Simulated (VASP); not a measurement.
HgSe (zinc blende) is relaxed at rising pressure, each step from the one before. Symmetry mostly holds the structure type, and other phases were not tried. The mesh follows the cell, and a change of mesh leaves a small step in the series.

Consider the following.

```cif
data_HgSe
_chemical_formula_sum 'Hg1 Se1'
_space_group_name_H-M_alt 'P 1'
_space_group_IT_number 1
_cell_length_a 4.29921
_cell_length_b 4.29921
_cell_length_c 4.29921
_cell_angle_alpha 60.000
_cell_angle_beta 60.000
_cell_angle_gamma 60.000
loop_
_space_group_symop_operation_xyz
  'x, y, z'
loop_
_atom_site_label
_atom_site_type_symbol
_atom_site_fract_x
_atom_site_fract_y
_atom_site_fract_z
_atom_site_occupancy
Hg1 Hg 0.00000 0.00000 0.00000 1
Se1 Se 0.25000 0.25000 0.25000 1
```

These are LDA (Ceperley-Alder, Perdew-Zunger), VASP's LDA PAW potentials (set 64) (plane waves; VASP) values and carry that method's errors. Numerical set-up: 500 eV cut-off, 10×10×10 Γ-centred mesh, first-order Methfessel-Paxton smearing of 0.10 eV, potentials Hg Se.

Unless said otherwise, spin-orbit coupling is left out, though it shifts the bands of the heavy elements here.

```csv
P (GPa),V (Å³/atom),H − H(0) (eV/atom),space group,gap on the mesh (eV),k-mesh
0,28.09,0.000,F-43m,0.00,10×10×10
5,26.16,0.845,F-43m,0.00,11×11×11
10,24.79,1.639,F-43m,0.00,11×11×11
20,[?],[?],F-43m,0.00,11×11×11
30,[?],[?],F-43m,0.00,11×11×11
45,20.07,6.447,F-43m,0.00,12×12×12
```

Some entries are withheld; supply them.

- 20, V (Å³/atom): 22.87
- 20, H − H(0) (eV/atom): 3.121
- 30, V (Å³/atom): 21.53
- 30, H − H(0) (eV/atom): 4.504

Pressures at which the relaxation failed are left out.

The compound is HgSe in the zinc blende structure. The cell printed above is the starting one; cell and atoms were then relaxed at each pressure.
